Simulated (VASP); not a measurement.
Write the native input for VASP 6.6.1 that does the following.

```
Task                   : single point
Functional             : revPBE
Potentials or basis    : VASP PAW PBE potentials, release 64 (Ga_d)
Cutoff                 : 520 eV
k mesh                 : 10 × 10 × 14
Occupations            : fermi-dirac, width 0.1 eV
Spin                   : no spin polarisation
Dipole correction      : no
Further INCAR settings : ALGO = Normal; EDIFF = 1e-07; NBANDS = 26
```

The structure of Ga lies in POSCAR:

```
Ga
1.0
    4.7481222945      0.0000000000      0.0000000000
   -2.3740611473      4.1119945273      0.0000000000
    0.0000000000      0.0000000000      3.0484022165
Ga
3
Direct
    0.0000000000      0.0000000000      0.0000000000
    0.3333333333      0.6666666667      0.5000000000
    0.6666666667      0.3333333333      0.5000000000
```

This isn't the form of Ga at room conditions, which is orthorhombic.

The input as run:

INCAR

```
PREC = Accurate ; ENCUT = 520
EDIFF = 1E-7 ; ISMEAR = -1
SIGMA = 0.1 ; LREAL = False
LASPH = True ; NELM = 80
ALGO = Normal ; ISIF = 2
LWAVE = False ; LCHARG = False
GGA = RE ; NBANDS = 26
```

KPOINTS

```
Automatic mesh
0
Gamma
  10 10 14
```

Potentials or basis: VASP PAW PBE potentials, release 64 (Ga_d).

Command:

```console
$ cat potpaw_PBE.64/Ga_d/POTCAR > POTCAR
$ mpirun -np 1 vasp_std > vasp.out
```

Results of the run:

```
Pressure               : 0.4 GPa
Band gap on the k mesh : zero (an odd number of electrons rules out a gap without spin polarisation)
```

Caveat: the PAW data sets were made with another functional, which shifts forces and pressure a little.

It took 100 s on 1 thread of Intel(R) Xeon(R) Platinum 8259CL CPU @ 2.50GHz (Skylake/Cascade Lake) (shared host), peak memory 0.26 GiB.
